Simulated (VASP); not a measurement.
Energy against volume of HgSe (zinc blende). Computed with vdW-DF2, VASP's PBE PAW potentials (set 64) (plane waves; VASP). Run with 520 eV cut-off, 10×10×10 Γ-centred mesh, first-order Methfessel-Paxton smearing of 0.10 eV, potentials Hg Se.

```json
[
 {"V (Å³/atom)": "33.101", "E (eV/atom)": "0.32028"},
 {"V (Å³/atom)": "34.124", "E (eV/atom)": "0.31675"},
 {"V (Å³/atom)": "35.148", "E (eV/atom)": "0.31960"},
 {"V (Å³/atom)": "36.172", "E (eV/atom)": "0.32775"}
]
```

### Question
Fit these four points and predict the energy of the run at 32.077 Å³/atom.

### Answer
A cubic in V^(−2/3), the third-order Birch-Murnaghan form, passes through the four points with V0 = 34.15 Å³/atom and B0 = 33 GPa, and gives 0.3315 eV/atom there. The run gave 0.3315 eV/atom, -0.0 meV/atom from the fit; all five points give B0 = 33 GPa.

The compound is HgSe in the zinc blende structure. It was relaxed first, which changed the volume by +22 %.
